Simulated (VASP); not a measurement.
Input:

```
CELL_PARAMETERS angstrom
      2.08562    -3.59538     0.00000
      2.08562     3.59538     0.00000
      0.00000     0.00000     6.56459
ATOMIC_POSITIONS crystal
  Cd 0.66667 0.33333 0.50000
  Cd 0.33333 0.66667 0.00000
  S  0.66667 0.33333 0.87700
  S  0.35736 0.69070 0.37700
```

These are PBE GGA, VASP's PBE PAW potentials (set 64) (plane waves; VASP 6.6.1) values and carry that method's errors. Run with 400 eV cut-off, 6×6×3 Γ-centred mesh, Gaussian smearing of 0.050 eV, potentials Cd S.

### Question
Estimate the energy per atom (σ→0), pressure, band gap (on the k-mesh) with the smallest direct gap where there is one.

### Answer

The band gap (on the k-mesh) is 1.25 eV, the smallest direct gap (on the k-mesh) is 1.25 eV and the energy per atom (σ→0) is -3.043 eV/atom. The pressure comes out as 35.9 kbar.

Only differences to runs with the same potentials and settings are physical.

The compound is CdS in the wurtzite structure. The cell was not relaxed at this level, atoms are displaced from their ideal sites.
